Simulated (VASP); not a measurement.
A VASP calculation is set up with these files.

### KPOINTS
```
Automatic mesh
0
Gamma
7 7 4
0 0 0
```

**POSCAR**
```
MnSb
1
    2.0650000000    -3.5766850000     0.0000000000
    2.0650000000     3.5766850000     0.0000000000
    0.0000000000     0.0000000000     5.7900000000
Mn Sb
2 2
Direct
  0.0000000000   0.0000000000   0.5000000000
  0.0000000000   0.0000000000   0.0000000000
  0.3333330000   0.6666670000   0.2500000000
  0.6666670000   0.3333330000   0.7500000000
```

### INCAR
```
SYSTEM = MnSb
PREC = Accurate
ENCUT = 400
EDIFF = 1E-6
NELM = 100
ALGO = Normal
LREAL = .FALSE.
LASPH = .TRUE.
ISMEAR = 1
SIGMA = 0.1
GGA = PE
LMAXMIX = 4
ISPIN = 2
MAGMOM = 1.0 1.0 1.0 1.0 1.0
LORBIT = 10
LWAVE = .FALSE.
LCHARG = .FALSE.
ISIF = 2
```

POTCAR, in this order: Mn_pv Sb (PBE.64 set). Program: vasp_std.

Task: One choice in this input is risky. Which, and does it do harm here?

Result: The risk: MAGMOM holds more values than there are atoms. Here it does no harm: the run (PBE GGA, plane waves, VASP's PBE PAW potentials (set 64)) converges to the same energy and pressure as with the safe setting.
**OSZICAR**
```
       N       E                     dE             d eps       ncg     rms          rms(c)
DAV:   1     0.262928904114E+03    0.26293E+03   -0.17198E+04  2728   0.125E+03
DAV:   2    -0.128604753538E+02   -0.27579E+03   -0.26893E+03  2424   0.358E+02
DAV:   3    -0.266845096484E+02   -0.13824E+02   -0.13383E+02  2920   0.869E+01
DAV:   4    -0.269757229773E+02   -0.29121E+00   -0.29087E+00  2536   0.124E+01
DAV:   5    -0.269822308709E+02   -0.65079E-02   -0.65042E-02  2848   0.217E+00    0.168E+01
DAV:   6    -0.328637656836E+02   -0.58815E+01   -0.62415E+01  2552   0.714E+01    0.295E+01
DAV:   7    -0.254185902735E+02    0.74452E+01   -0.35385E+01  2456   0.542E+01    0.966E+00
DAV:   8    -0.258354818120E+02   -0.41689E+00   -0.14861E+00  2424   0.603E+00    0.699E+00
DAV:   9    -0.262104737168E+02   -0.37499E+00   -0.52982E-01  2648   0.528E+00    0.424E+00
DAV:  10    -0.262054520999E+02    0.50216E-02   -0.76131E-01  2776   0.623E+00    0.421E+00
DAV:  11    -0.263220249519E+02   -0.11657E+00   -0.19363E-01  2712   0.393E+00    0.138E+00
DAV:  12    -0.263302067552E+02   -0.81818E-02   -0.27137E-02  2696   0.123E+00    0.703E-01
DAV:  13    -0.263305455230E+02   -0.33877E-03   -0.29590E-03  2632   0.431E-01    0.660E-01
DAV:  14    -0.263329660534E+02   -0.24205E-02   -0.25051E-03  2888   0.396E-01    0.269E-01
DAV:  15    -0.263331008206E+02   -0.13477E-03   -0.53698E-04  2560   0.140E-01    0.119E-01
DAV:  16    -0.263330720314E+02    0.28789E-04   -0.52276E-05  2592   0.570E-02    0.657E-02
DAV:  17    -0.263330652673E+02    0.67642E-05   -0.72898E-06  2480   0.215E-02    0.390E-02
DAV:  18    -0.263330627640E+02    0.25033E-05   -0.25635E-06  1848   0.133E-02    0.239E-02
DAV:  19    -0.263330617858E+02    0.97818E-06   -0.19520E-06  1720   0.112E-02
   1 F= -.26333062E+02 E0= -.26332673E+02  d E =-.116765E-02  mag=     6.5808
```

The compound is MnSb in the NiAs type structure. The cell was not relaxed at this level.
